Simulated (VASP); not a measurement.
KRuO3:

```
CELL_PARAMETERS angstrom
2.88573 1.66608 2.35619
-2.88573 1.66608 2.35619
0.00000 -3.33216 2.35619
ATOMIC_POSITIONS crystal
K 0.03190 0.03190 0.03190
Ru 0.50000 0.50000 0.50000
O 0.53000 0.88950 0.01750
O 0.01750 0.53000 0.88950
O 0.88950 0.01750 0.53000
```

The cell was built by a generator and needn't be a form met in nature.

- Program: VASP 6.6.1
- Task: relaxation of cell and atoms
- Functional: PBE
- Potentials or basis: VASP PAW PBE potentials, release 64 (K_sv, Ru_pv, O)
- Cutoff: 520 eV
- k mesh: 4 × 4 × 4
- Occupations: gaussian, width 0.15 eV
- Spin: no spin polarisation

At the start: pressure 7.6 GPa; volume 13.59 Å³/atom.

Problem. Where does the relaxation end?

Solution. Over 21 steps the energy falls by 2695.1 meV/atom and the volume is 11.93 Å³/atom (-12.2 %); space group Pm-3m (No. 221, to 0.05 Å).

Step by step:
```tsv
step	energy change (eV)	largest force (eV/Å)	pressure (GPa)	volume (Å³)
1	0.0000	2.8886	7.64	67.97
2	-1.9506	3.8436	-2.73	74.52
3	-5.4633	2.9033	-21.26	96.39
4	-6.1458	2.5967	-21.92	95.60
5	-7.7256	1.6442	-23.67	93.24
6	-9.4708	2.6231	-24.42	88.57
7	-11.5116	2.3634	-17.17	76.95
8	-12.4172	0.9613	0.90	66.22
9	-12.5466	0.8367	0.16	66.19
10	-12.8054	0.6134	-1.72	65.96
11	-12.8472	1.7721	-3.09	64.83
12	-12.8942	1.2073	-2.46	65.44
13	-13.1346	2.1123	-1.92	63.68
14	-13.3257	1.1282	-0.97	61.85
15	-13.2777	0.7939	4.70	58.29
16	-13.3655	0.5356	0.75	60.28
17	-13.4556	0.3124	-1.05	60.25
18	-13.4611	0.2795	-1.12	60.22
19	-13.4682	0.1806	1.35	59.22
20	-13.4685	0.1904	0.94	59.36
21	-13.4753	0.0741	0.24	59.65
```

Final structure:
```
K Ru O
1.0
     2.76112    1.59413    2.25860
    -2.76112    1.59413    2.25860
     0.00000   -3.18826    2.25860
K Ru O
1 1 3
Cartesian
  0.0000 0.0000 0.6443
  0.0000 0.0000 4.0179
  0.0102 1.5933 2.8929
  -1.3849 -0.7878 2.8929
  1.3748 -0.8055 2.8929
```

Caveat: the k mesh is coarse (spacing up to 0.38 Å⁻¹), so the values aren't converged; an odd number of electrons without spin polarisation forces a metal; a magnetic or distorted state may lie lower.

The PBE cell relaxation behind this (5 atoms in its input) needed 2.2 min on one MPI rank of Intel Xeon Platinum 8488C (Sapphire Rapids). Command: `mpirun -np 1 vasp_std > vasp.out`. The host was shared with other jobs, which can slow a run.
